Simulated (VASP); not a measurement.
Given:

```
HgS
1.0
    0.00000     2.91348     2.91348
    2.91348     0.00000     2.91348
    2.91348     2.91348     0.00000
Hg S
1 1
Cartesian
  0.00000   0.00000   0.00000
  1.45674   1.45674   1.45674
```

Level of theory: optB86b-vdW, VASP's PBE PAW potentials (set 64) (plane waves; VASP). Settings: 520 eV cut-off, 11×11×11 Γ-centred mesh, first-order Methfessel-Paxton smearing of 0.10 eV, potentials Hg S.

**Question.** Give the stress tensor in GPa (positive for a compressed cell).

**Answer.** 
```
3.99  0.00  0.00
0.00  3.99  0.00
0.00  0.00  3.99
```
The pressure is its mean diagonal, 3.99 GPa.

The compound is HgS in the zinc blende structure, metacinnabar; cinnabar is the stable form. This cell is one point of a volume scan, at 0.94 of the reference volume.
